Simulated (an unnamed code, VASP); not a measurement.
**Cross-check of MoP2SeS (2H-MoSSe under blue phosphorene, AC) between VASP and the unnamed code**

Aim: how closely do two programs agree when they are given the same cell, functional and k mesh? Of the first pair: The structure shown is the start of the unnamed-code relaxation below; VASP solves that cell, so the two are compared at the walk's first step.

Method: plane waves, with VASP 6.6.1 beside it; PBE with D3(BJ), in the unnamed code.

## Step 1: The structure

The cell holds 5 atoms: 1 Se, 1 Mo, 1 S and 2 P. Its edges and angles: a = 3.265 Å, b = 3.265 Å, c = 46.433 Å, α = 90.0°, β = 90.0°, γ = 120.0°. Vacuum lies along c.

## Step 2: unnamed code: relaxation, PBE with D3(BJ)

The unnamed code runs on its default PAW (the set named soft_2) files.

The two programs are compared at the cell with which this relaxation starts, whose forces are those of its first step.

Contents of input.yaml:

```yaml
crystal:
  lattice:
    - [3.265, 0.0, 0.0]
    - [-1.6325, 2.8275729434, 0.0]
    - [0.0, 0.0, 46.4330713784]
  atoms:
    - { symbol: Se, position: [0.3333333333, 0.6666666667, 0.4167288406] }
    - { symbol: Mo, position: [0.0, 0.0, 0.4556757681] }
    - { symbol: S, position: [0.3333333333, 0.6666666667, 0.4898032954] }
    - { symbol: P, position: [0.3333333333, 0.6666666667, 0.5565660554] }
    - { symbol: P, position: [0.0, 0.0, 0.5832711594] }
  periodic: [true, true, false]
kpoints:
  mp_grid: { grid: [12, 12, 1] }
hamiltonian:
  xc: pbe
  dispersion: d3bj
scf:
  occupations: { method: fermi_dirac, width: 0.05 }
  convergence: { dr2_threshold: 1.0e-09 }
relax:
  f_tol: 0.004
  max_steps: 90
  cell: {}
output:
  write_potential: true
  write_density: true
  volumetric_format: npy
```

On the command line:

```
$ dft run input.yaml --threads 2 --pin off --max-ram 3072MiB --backend cpu --events-out ev --progress --plain --runs-dir out
```

Numbers of over 12 decimals in the logs are rounded to 6 here.

Output:

```text
Warning: relax.cell: scf.convergence.dr2_threshold = 1e-9 eV is looser than the 1.59001814369e-10 eV advised for a relaxation that steers and ends on the stress (1e-10 eV for each atom of the cell: 5, times the square of relax.cell.stress_2d_tol = 0.05 N/m over 17.7 Å (the atoms' height at the walk's start and 5 Å past either face), 2.820e-2 GPa, over a crystal's default 0.05). What an SCF threshold leaves in a stress goes as its square root, and in the free energy as the threshold itself, and one threshold admits the most on a small cell: [figures from the program's tests cut] Set scf.convergence.dr2_threshold to 1.59001814369e-10 eV or tighter. [rest of the remark cut]
Engine: dft, x86_64-unknown-linux-gnu
Pseudopotentials: kind: paw
Pseudopotential: Se, paw, valence charge 16, recommended cutoff 420 eV (normal), Se.paw
Pseudopotential: Mo, paw, valence charge 14, recommended cutoff 420 eV (normal), Mo.paw
Pseudopotential: S, paw, valence charge 6, recommended cutoff 420 eV (normal), S.paw
Pseudopotential: P, paw, valence charge 5, recommended cutoff 420 eV (normal), P.paw
Functional definition: PBE
  parameter kappa = 0.804
  parameter beta = 0.066725
  exchange = pbe_x(kappa = kappa, mu = beta*pi^2/3)
  correlation = pbe_c(beta = beta)
Crystal: 5 atoms, lattice volume = 428.671 Å³
Basis set: ecut = 420 eV, 8531 PW (Γ), exchange–correlation on 48×48×640 points (8 copies of the dense FFT grid, shifted against one another)
Bands: 28, of which v1, the nominal top of the filled ones, is band 23 counted from 1 (22 counted from 0)
Symmetry: 6 space group operations
Space group: P3m1 (ITA 156), of the structure as read, at distance tolerance 7.5e-5 Å
k-points: 19 of 144 (time reversal used)
Non-local potential: Se, projectors of the file, l = 0: 2, l = 1: 2, l = 2: 3, l = 3: 1
Non-local potential: Mo, projectors of the file, l = 0: 3, l = 1: 2, l = 2: 2, l = 3: 1
Non-local potential: S, projectors of the file, l = 0: 2, l = 1: 2, l = 2: 2
Non-local potential: P, projectors of the file, l = 0: 2, l = 1: 2, l = 2: 2
PAW form: soft (Blöchl's): semilocal exchange-correlation on the pseudo side does not see the compensation charge
PAW one-centre angular grid: Se, 590 points (default); XC on 64 Gauss nodes
PAW one-centre angular grid: Mo, 590 points (default); XC on 64 Gauss nodes
PAW one-centre angular grid: S, 110 points (default); XC on 64 Gauss nodes
PAW one-centre angular grid: P, 110 points (default); XC on 64 Gauss nodes
Initial density: superposition of atomic densities (neutral atoms: chi_scale 0, normalization atom), corrected by the library's trained network
Initial wavefunctions: pseudopotential atomic-orbital guess
Functional: x = pbe(κ = 0.804, μ = 0.219515), c = pbe(β = 0.066725)
SCF iter   1: F=—  HF=-12842.145417 eV  |F-HF|=—  |Δ(HF+E_count)|=         —  Δρ=2.87e-3  dr2=2.27e-1  ethr=1.77e-3  ⟨swp⟩=14.9  Hψ=4075  notcnv=0
preconditioner: auto → Resta (q_TF=auto, 1.881 Å⁻¹)  ε∞=2.5  [insulator: Δε(μ)=0.909 eV  Ē_g=7.707 eV  σ=0.050 eV  W_gap=1.00  n_scr=26 (ndim 8)  ℏωp=9.5 eV  f_vac=0.747  D(μ)=0.00/eV (n_scr^D=0)  ε∞_Penn≈2.5  vacuum switching on, ρ_ref=4.3e-3 e/Å³]
SCF iter   2: F=—  HF=-12842.193985 eV  |F-HF|=—  |Δ(HF+E_count)|=   4.86e-2  Δρ=4.33e-3  dr2=8.14e-1  ethr=4.93e-4  ⟨swp⟩=4.4  Hψ=1238  notcnv=0  defer=1  recentre
SCF iter   3: F=—  HF=-12842.134252 eV  |F-HF|=—  |Δ(HF+E_count)|=   5.97e-2  Δρ=1.42e-3  dr2=1.47e-2  ethr=4.93e-4  ⟨swp⟩=3.5  Hψ=1008  notcnv=0  defer=1
SCF iter   4: F=—  HF=-12842.135944 eV  |F-HF|=—  |Δ(HF+E_count)|=   1.69e-3  Δρ=5.26e-4  dr2=2.93e-3  ethr=3.20e-5  ⟨swp⟩=2.7  Hψ=961  notcnv=0  defer=1
SCF iter   5: F=—  HF=-12842.136269 eV  |F-HF|=—  |Δ(HF+E_count)|=   3.25e-4  Δρ=1.64e-4  dr2=2.57e-4  ethr=6.38e-6  ⟨swp⟩=3.3  Hψ=915  notcnv=0  defer=1
SCF iter   6: F=—  HF=-12842.136251 eV  |F-HF|=—  |Δ(HF+E_count)|=   1.83e-5  Δρ=1.06e-4  dr2=8.04e-5  ethr=5.59e-7  ⟨swp⟩=3.1  Hψ=950  notcnv=0  defer=1
SCF iter   7: F=—  HF=-12842.136256 eV  |F-HF|=—  |Δ(HF+E_count)|=   5.46e-6  Δρ=5.17e-5  dr2=3.32e-5  ethr=1.75e-7  ⟨swp⟩=2.7  Hψ=1068  notcnv=0  defer=1
SCF iter   8: F=—  HF=-12842.136256 eV  |F-HF|=—  |Δ(HF+E_count)|=   4.94e-7  Δρ=2.23e-5  dr2=4.39e-6  ethr=7.22e-8  ⟨swp⟩=2.4  Hψ=793  notcnv=0  defer=1
SCF iter   9: F=—  HF=-12842.136213 eV  |F-HF|=—  |Δ(HF+E_count)|=   4.22e-5  Δρ=5.62e-6  dr2=1.86e-7  ethr=9.54e-9  ⟨swp⟩=3.2  Hψ=1136  notcnv=0  defer=1
[...]
SCF iter   2: F=—  HF=-12842.376727 eV  |F-HF|=—  |Δ(HF+E_count)|=   2.99e-5  Δρ=3.88e-5  dr2=6.34e-6  ethr=3.86e-8  ⟨swp⟩=3.1  Hψ=872  notcnv=0
[...]
SCF iter   6: F=—  HF=-12842.376689 eV  |F-HF|=—  |Δ(HF+E_count)|=   1.77e-8  Δρ=1.55e-6  dr2=2.30e-8  ethr=1.65e-10  ⟨swp⟩=3.5  Hψ=1191  notcnv=0
SCF iter   7: F=—  HF=-12842.376689 eV  |F-HF|=—  |Δ(HF+E_count)|=   2.22e-9  Δρ=8.50e-7  dr2=4.84e-9  ethr=5.00e-11  ⟨swp⟩=2.9  Hψ=853  notcnv=0
SCF iter   8: F=-12842.376689 eV  HF=-12842.376689 eV  |F-HF|=1.57e-9  |Δ(HF+E_count)|=   2.10e-9  Δρ=1.86e-7  dr2=2.15e-10  ethr=2.17e-12  ⟨swp⟩=9.8  Hψ=4464  notcnv=0
SCF 8 converged in 8 iterations: F = -12842.376689 eV  dr2 = 2.15e-10
relax step   8: F+E_penalty+E_count = -12842.37668916 eV  Δ(F+E_penalty+E_count) = -1.480e-5 eV  max|allowed force component| = 6.634e-4 eV/Å  Δτ_max = 0.0023 Å  P = -0.002 N/m  Ω = 418.994 Å³  energy of the carried Pulay correction = +2.684e-4 eV  fix = [c, alpha, beta]  reactions: c -0.000 N/m  (8 SCF iters, accepted)
Initial wavefunctions: pseudopotential atomic-orbital guess (no wavefunctions were taken with the density)
iter 1 solved again at ethr=2.34e-7 eV; its pass at ethr=3.10e-3 eV (dr2=1.08e-4 eV) is discarded
SCF iter   1: F=—  HF=-12842.376433 eV  |F-HF|=—  |Δ(HF+E_count)|=         —  Δρ=1.26e-5  dr2=9.57e-8  ethr=2.34e-7  ⟨swp⟩=6.2  Hψ=6718  notcnv=0
SCF iter   2: F=—  HF=-12842.376428 eV  |F-HF|=—  |Δ(HF+E_count)|=   5.02e-6  Δρ=6.35e-6  dr2=2.35e-8  ethr=2.08e-10  ⟨swp⟩=4.6  Hψ=1693  notcnv=0
SCF iter   3: F=—  HF=-12842.376428 eV  |F-HF|=—  |Δ(HF+E_count)|=   4.59e-8  Δρ=1.44e-6  dr2=1.37e-8  ethr=5.12e-11  ⟨swp⟩=2.8  Hψ=1060  notcnv=0
SCF iter   4: F=—  HF=-12842.376428 eV  |F-HF|=—  |Δ(HF+E_count)|=   1.96e-9  Δρ=8.16e-7  dr2=1.28e-8  ethr=2.98e-11  ⟨swp⟩=2.9  Hψ=904  notcnv=0
SCF iter   5: F=—  HF=-12842.376428 eV  |F-HF|=—  |Δ(HF+E_count)|=  6.02e-10  Δρ=4.43e-7  dr2=2.65e-9  ethr=2.79e-11  ⟨swp⟩=1.5  Hψ=572  notcnv=0
SCF iter   6: F=-12842.376428 eV  HF=-12842.376428 eV  |F-HF|=1.60e-10  |Δ(HF+E_count)|=  3.82e-11  Δρ=1.49e-7  dr2=1.22e-10  ethr=2.17e-12  ⟨swp⟩=12.5  Hψ=4544  notcnv=0
SCF 9 converged in 6 iterations: F = -12842.376428 eV  dr2 = 1.22e-10
relax step   9: F+E_penalty+E_count = -12842.37642794 eV  Δ(F+E_penalty+E_count) = +2.612e-4 eV  max|allowed force component| = 6.080e-4 eV/Å  Δτ_max = 0.0000 Å  P = -0.004 N/m  Ω = 418.994 Å³  fix = [c, alpha, beta]  reactions: c -0.000 N/m  stress off target by 3.81e-3 N/m on what of the cell is left free  SCF on the basis re-selected at this cell (its energy is not comparable with the rows above)  (6 SCF iters)
basis re-selected at this cell: Δ(F+E_penalty+E_count) = +2.612e-4 eV, ΔP = -0.002 N/m vs the last step (what re-selecting the basis moved, of the pressure what is left beyond the Pulay correction that the steps carried, after the strain that the cell walked since its last selection, with what the two solves' SCF thresholds leave and, on support functions, any second-order correction that the steps lacked; it is no m [...]
WARN: The output density's exchange-correlation potential varies sharply where the density is thin. Do not read a vacuum level from v_tot or v_xc, or from such a field of the output density. On a cell that repeats whose density bears no net charge and no dipole along the vacuum's axis use v_es (v_loc + v_h of the components); under efield.dipole_correction with no amplitude use v_es + v_field, which holds any externa [...]
SCF converged after 6 iterations
Free energy (F): -12842.376428 eV
Harris-Foulkes:  -12842.376428 eV  (|F-HF|=1.60e-10)
Internal energy: -12842.376428 eV  (E = F + TS)
E sigma→0 (E₀):  -12842.376428 eV
Entropy (-TS):   -0.000000 eV (-0.000 meV/atom)
Fermi energy:    -4.676551 eV
--- Per-component energies (eV) ---
  E_band       = -1206.096602
  E_kinetic    = 807.584090
  E_local      = -184079.058540  (includes V_loc(G=0)·N_el)
  E_nonlocal   = -356.324420
  E_hartree    = 91451.509203
  E_xc         = -507.978345
  E_vxc        = -536.391527  (∫ρ·V_xc dr)
  E_paw        = -6851.497863  (= ΣΔE_a)
  E_vpaw       = 55.075116  (= ΣTr[D̂ρ^β])
  E_aug_tail   = -0.000554  (compensation charges beyond the density's cutoff)
  E_ewald      = 86695.002287
  E_disp       = -1.612286  (pairwise vdW)
  E_smearing   = -0.000000  (= −TS)
  E_closure    = 0.000000  (closes the sum)
  Σ components = -12842.376428   (vs F -12842.376428, Δ=0.00e0)
--- Forces (eV/Å), atoms counted from 1 ---
  atom   1  Se     0.00000000    -0.00000000     0.00019747
  atom   2  Mo    -0.00000000     0.00000000     0.00049667
  atom   3  S      0.00000000    -0.00000000    -0.00060835
  atom   4  P      0.00000000     0.00000000    -0.00031177
  atom   5  P      0.00000000    -0.00000000     0.00022435
  max |Σ_I F_I| component: 1.62e-6 eV/Å
--- 2D stress c σ (N/m, compression-positive) ---
       -0.003812      -0.000000      -0.000000
       -0.000000      -0.003812      -0.000000
       -0.000000      -0.000000      -0.000000
  P = ½ c Tr σ = -0.0038 N/m
--- Band table (eV; the first three rows and the last of 19) ---
  k-point 0: bands = [... 19 lower, -6.4524, -5.7779, -5.7779, -5.3897, -2.7265, -2.7265, -2.3859, -2.3859, ... 1 higher]
  k-point 1: bands = [... 19 lower, -6.6947, -6.3820, -6.0443, -5.4215, -2.9047, -2.7710, -2.6415, -2.4463, ... 1 higher]
  k-point 2: bands = [... 19 lower, -6.7791, -6.6131, -6.2758, -5.5958, -3.4261, -2.9740, -2.8874, -2.7308, ... 1 higher]
  k-point 18: bands = [... 19 lower, -7.9172, -7.6032, -7.4052, -5.5873, -3.9530, -3.8145, -2.7450, -2.2283, ... 1 higher]
  the weakly bound empty levels are not read free of the cell's end (no_gap_told)
--- Relaxed structure (8 steps of the walk, 7 accepted, 1 SCFs on fresh bases) ---
  F+E_penalty+E_count = -12842.37642794 eV   max|allowed force component| = 6.080e-4 eV/Å   (the final SCF, on the basis selected at the relaxed cell)
  cell:  # Å, volume = 418.9938 Å³
    - [3.227935, 0, 0]
    - [-1.613967, 2.795474, 0]
    - [0, 0, 46.4330713784]
  atoms:
    - { symbol: Se, position: [0.333333, 0.666667, 0.414515] }
    - { symbol: Mo, position: [-8.074586179099714e-18, -3.3306690740693413e-17, 0.451247] }
    - { symbol: S, position: [0.333333, 0.666667, 0.484165] }
    - { symbol: P, position: [0.333333, 0.666667, 0.562587] }
    - { symbol: P, position: [1.141297304278949e-17, -3.3306690740693395e-17, 0.589531] }
```

It took 5.8 min on 2 threads of Intel Xeon at 2.50GHz (Skylake/Cascade Lake), shared host; peak memory 0.74 GiB.

## Step 3: VASP: single point, PBE with D3(BJ), start cell, pair 1

The same cell, functional, mesh and smearing now go to VASP, with its own data sets.

Lines of VASP's logs that name or quote its potential files are left out.

Contents of INCAR:

```
SYSTEM = MoP2SeS
PREC = Accurate
ENCUT = 400
EDIFF = 1E-06
NELM = 120
ISMEAR = -1
SIGMA = 0.05
LREAL = .FALSE.
ALGO = Normal
GGA = PE
IVDW = 12
NBANDS = 24
LASPH = .TRUE.
LORBIT = 11
LWAVE = .FALSE.
LCHARG = .FALSE.
ISIF = 2
LDIPOL = .TRUE.
IDIPOL = 3
DIPOL = 0.5 0.5 0.5
LVHAR = .TRUE.
GGA_COMPAT = .FALSE.
EFERMI = MIDGAP
NELMDL = -8
KPAR = 2
```

Contents of POSCAR:

```
MoP2SeS
1.0
    3.2650000000      0.0000000000      0.0000000000
   -1.6325000000      2.8275730000      0.0000000000
    0.0000000000      0.0000000000     46.4330710000
Se Mo S P
1 1 1 2
Direct
    0.3333333923      0.6666667846      0.4167288440
    0.0000000590      0.0000001179      0.4556757618
    0.3333333923      0.6666667846      0.4898032913
    0.3333333923      0.6666667846      0.5565660518
    0.0000000590      0.0000001179      0.5832711560
```

Contents of KPOINTS:

```
Automatic mesh
0
Gamma
12 12 1
0 0 0
```

Potentials, in the order of the species: Se, Mo_sv, S and P (PBE family, release 64).

On the command line:

```
$ mpirun -np 2 vasp_std
```

Output:

```text
[banner, memory and clock lines left out]
running    2 mpi-ranks, on    1 nodes
 distrk:  each k-point on    1 cores,    2 groups
 distr:  one band on    1 cores,    1 groups

 POSCAR found type information on POSCAR SeMoS P
 POSCAR found :  4 types and       5 ions
 LDA part: xc-table for (Slater+PW92), standard interpolation
 POSCAR, INCAR and KPOINTS ok, starting setup
 FFT: planning ... GRIDC
 FFT: planning ... GRID_SOFT
 FFT: planning ... GRID
 WAVECAR not read
 entering main loop
       N       E                     dE             d eps       ncg     rms          rms(c)
DAV:   1     0.214801175498E+03    0.21480E+03   -0.14137E+04  1216   0.895E+02
DAV:   2    -0.858085433422E+01   -0.22338E+03   -0.21724E+03  1368   0.202E+02
DAV:   3    -0.322954557667E+02   -0.23715E+02   -0.23509E+02  1216   0.645E+01
DAV:   4    -0.327829105621E+02   -0.48745E+00   -0.48368E+00  1248   0.108E+01
DAV:   5    -0.327972035843E+02   -0.14293E-01   -0.14266E-01  1312   0.168E+00
DAV:   6    -0.327976445493E+02   -0.44097E-03   -0.44085E-03  1368   0.268E-01
DAV:   7    -0.327976542879E+02   -0.97386E-05   -0.97375E-05  1288   0.342E-02
DAV:   8    -0.327976544474E+02   -0.15950E-06   -0.15926E-06  1064   0.410E-03    0.192E+01
DAV:   9    -0.319445586768E+02    0.85310E+00   -0.83710E+00   984   0.186E+01    0.904E+00
DAV:  10    -0.317969335825E+02    0.14763E+00   -0.75222E+00   976   0.165E+01    0.604E+00
DAV:  11    -0.313154252489E+02    0.48151E+00   -0.14956E+00   960   0.769E+00    0.192E+00
DAV:  12    -0.313204645469E+02   -0.50393E-02   -0.16947E-01  1152   0.264E+00    0.101E+00
DAV:  13    -0.313095254988E+02    0.10939E-01   -0.50108E-02  1104   0.163E+00    0.448E-01
DAV:  14    -0.313087904466E+02    0.73505E-03   -0.11432E-02  1072   0.628E-01    0.112E-01
[...]
DAV:  22    -0.313088230162E+02   -0.23592E-04   -0.21558E-06   904   0.438E-03    0.124E-03
DAV:  23    -0.313088274222E+02   -0.44059E-05   -0.74635E-08   608   0.118E-03    0.935E-04
DAV:  24    -0.313088463567E+02   -0.18935E-04   -0.49212E-07   760   0.191E-03    0.525E-04
DAV:  25    -0.313088506028E+02   -0.42460E-05   -0.67610E-08   648   0.704E-04    0.320E-04
DAV:  26    -0.313088554357E+02   -0.48329E-05   -0.12661E-07   712   0.814E-04    0.190E-04
DAV:  27    -0.313088566872E+02   -0.12515E-05   -0.19344E-08   560   0.387E-04    0.121E-04
DAV:  28    -0.313088579351E+02   -0.12479E-05   -0.29102E-08   616   0.374E-04    0.456E-05
DAV:  29    -0.313088582487E+02   -0.31361E-06   -0.41711E-09   512   0.196E-04
   1 F= -.32944353E+02 E0= -.32944350E+02  d E =-.604057E-05
```

Parts of OUTCAR (step 3):

```text
ion  position               nearest neighbor table
   1  0.333  0.667  0.417-   2 2.61   2 2.61   2 2.61
   2  0.000  0.000  0.456-   3 2.46   3 2.46   3 2.46   1 2.61   1 2.61   1 2.61
   3  0.333  0.667  0.490-   2 2.46   2 2.46   2 2.46
   4  0.333  0.667  0.557-   5 2.26   5 2.26   5 2.26
   5  0.000  0.000  0.583-   4 2.26   4 2.26   4 2.26

  LATTYP: Found a hexagonal cell.
 ALAT       =     3.2650000000
 C/A-ratio  =    14.2214612557

 Subroutine GETGRP returns: Found  6 space group operations
 (whereof  6 operations were pure point group operations)

The static configuration has the point symmetry C_3v.

 Found     19 irreducible k-points:

   k-points           NKPTS =     19   k-points in BZ     NKDIM =     19   number of bands    NBANDS=     24

   dimension x,y,z NGX =    24 NGY =   24 NGZ =  320
   dimension x,y,z NGXF=    48 NGYF=   48 NGZF=  640

   ENCUT  =  400.0 eV  29.40 Ry    5.42 a.u.   5.32  5.32 75.72*2*pi/ulx,y,z

   NELECT =      36.0000    total number of electrons

 k-points in reciprocal lattice and weights: Automatic mesh
   0.00000000  0.00000000  0.00000000       0.007
   0.08333333 -0.00000000  0.00000000       0.042
   0.16666667  0.00000000  0.00000000       0.042
   0.25000000 -0.00000000  0.00000000       0.042
   0.33333333 -0.00000000  0.00000000       0.042
   0.41666667 -0.00000000  0.00000000       0.042
   0.50000000 -0.00000000  0.00000000       0.021
   0.08333333  0.08333333  0.00000000       0.042
   0.16666667  0.08333333  0.00000000       0.083
[...]
0.33333333  0.25000000  0.00000000       0.083
   0.33333333  0.33333333  0.00000000       0.014

 dipolmoment           0.000000      0.000000      0.028649 electrons x Angstroem

 average (electrostatic) potential at core
       1 -61.0024       2 -84.5923       3 -94.1734       4 -91.4084       5 -91.4020

 E-fermi :  -1.9789

 k-point     1 :       0.0000    0.0000    0.0000
  band No.  band energies     occupation
    ...
     14      -3.8077      2.00000
     15      -3.8077      2.00000
     16      -3.4269      2.00000
     17      -3.4269      2.00000
     18      -2.4460      1.99982
     19      -0.2679      0.00000
     20      -0.2679      0.00000
     21      -0.0468      0.00000
     22      -0.0468      0.00000
     23       0.6077      0.00000
    ...

 k-point     2 :       0.0833   -0.0000    0.0000
  band No.  band energies     occupation
    ...
     14      -3.9475      2.00000
     15      -3.9233      2.00000
     16      -3.8089      2.00000
     17      -3.6794      2.00000
     18      -2.4833      1.99992
     19      -0.4680      0.00000
     20      -0.3774      0.00000
     21      -0.2546      0.00000
     22      -0.0431      0.00000
     23       0.3168      0.00000
    ...

 k-point     3 :       0.1667    0.0000    0.0000
  band No.  band energies     occupation
    ...
     14      -4.2243      2.00000
     15      -4.2160      2.00000
     16      -4.0964      2.00000
     17      -3.7654      2.00000
     18      -2.6732      2.00000
     19      -1.0401      0.00000
     20      -0.5490      0.00000
     21      -0.4973      0.00000
     22      -0.2454      0.00000
     23       0.2216      0.00000
    ...

 Edisp (eV)   -1.63550

  Total      -3.09861    -3.09861    -3.38212    -0.00000     0.00000     0.00000
  in kB     -11.58117   -11.58117   -12.64081    -0.00000     0.00000     0.00000
  external pressure =      -11.93 kB  Pullay stress =        0.00 kB

  energy-cutoff  :      400.00
  volume of cell :      428.67
      direct lattice vectors                 reciprocal lattice vectors
     3.265000000  0.000000000  0.000000000     0.306278714  0.176830094  0.000000000
    -1.632500000  2.827573000  0.000000000     0.000000000  0.353660188  0.000000000
     0.000000000  0.000000000 46.433071000     0.000000000  0.000000000  0.021536374

 POSITION                                       TOTAL-FORCE (eV/Angst)
 -----------------------------------------------------------------------------------
      0.00000      1.88505     19.35000        -0.000000      0.000000      1.552095
      0.00000      0.00000     21.15843         0.000000     -0.000000     -0.425332
      0.00000      1.88505     22.74307        -0.000000      0.000000     -1.541882
      0.00000      1.88505     25.84307         0.000000      0.000000      0.376553
      0.00000      0.00000     27.08307        -0.000000      0.000000      0.038566
 -----------------------------------------------------------------------------------
    total drift:                               -0.000000     -0.001047      0.000126

  FREE ENERGIE OF THE ION-ELECTRON SYSTEM (eV)
  ---------------------------------------------------
  free  energy   TOTEN  =       -32.9443533847 eV

  energy  without entropy=      -32.9443473441  energy(sigma->0) =      -32.94435036

 vacuum level on the upper side and lower side of the slab         2.865         2.303

 total charge
# of ion       s       p       d       tot
------------------------------------------
    1        1.482   2.281   0.051   3.814
    2        2.262   6.172   3.836  12.270
    3        1.368   2.308   0.000   3.676
    4        1.103   1.356   0.000   2.460
    5        1.097   1.356   0.000   2.453
--------------------------------------------------
tot          7.312  13.474   3.887  24.672

[... 3 further parts left out ...]
```

This run has no spin polarisation, so a moment on Mo, if there is one, isn't seen.

(Continued in part 2 of 2.)

[Lines on the potential files, build, host, timing and source positions are cut from VASP's logs without a mark.]

[Logs are printed without paths, hosts, clocks, repeated set-up lines and the standing remarks that a program may print on its own settings, such as how far it seeks lower states.]

[Hosts, paths, dates, database ids (printed as entryN), source tags and the programs' standing remarks are cut or masked in the printed files.]

[VASP runs that did not converge can be left out without a line of their own.]
